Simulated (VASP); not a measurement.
TiS2 (1T layered): the band gap from VASP (plane waves, PAW) at several levels of theory. Gaps are without spin-orbit coupling. Each level names its cell: its own relaxed one, PBE's, or the starting one. A gap is the smallest over the k-mesh and a band path; those of SCAN and r2SCAN are from the mesh alone (8×8×5 and 8×8×4, Γ-centred). SCAN's mesh misses the plane kz = 1/2, where RPBE has its conduction-band minimum, so its gap may come out somewhat too large. Without a dispersion term in the relaxation, distances and binding between the weakly bound layers, chains or molecules are unreliable, and so is what depends on them.

| level | band gap (eV) |
|---|---|
| LDA (own cell) | 0 (metallic) |
| PBE (own cell) [volume +11 % from the start] | 0 (metallic) |
| PBEsol (own cell) | 0 (metallic) |
| RPBE (own cell) [volume +35 % from the start] | 0.15 |
| PBE-D3(BJ) (own cell) | 0 (metallic) |
| PBE-D4 (own cell) | 0 (metallic) |
| SCAN (own cell) | 0.24 |
| r2SCAN (own cell) | 0.25 |

The cell of the LDA (own cell) run:

```cif
data_S2Ti
_chemical_formula_sum 'Ti1 S2'
_space_group_name_H-M_alt 'P-3m1'
_space_group_IT_number 164
_space_group_name_Hall '-P 3 2"'
_cell_length_a 3.31094
_cell_length_b 3.31094
_cell_length_c 5.43554
_cell_angle_alpha 90.000
_cell_angle_beta 90.000
_cell_angle_gamma 120.000
loop_
_atom_site_label
_atom_site_type_symbol
_atom_site_symmetry_multiplicity
_atom_site_Wyckoff_symbol
_atom_site_fract_x
_atom_site_fract_y
_atom_site_fract_z
_atom_site_occupancy
Ti1 Ti 1 a 0.00000 0.00000 0.00000 1
S1 S 2 d 0.33333 0.66667 0.26205 1
```

Only levels that ran to the end are used. Left out are those held back, those with too coarse a band path, GW runs whose mesh misses a band edge, hybrids' fits of cells that aren't cubic and levels without matching references; a question may draw on a part of the rest.

The compound is TiS2 in the 1T layered structure.
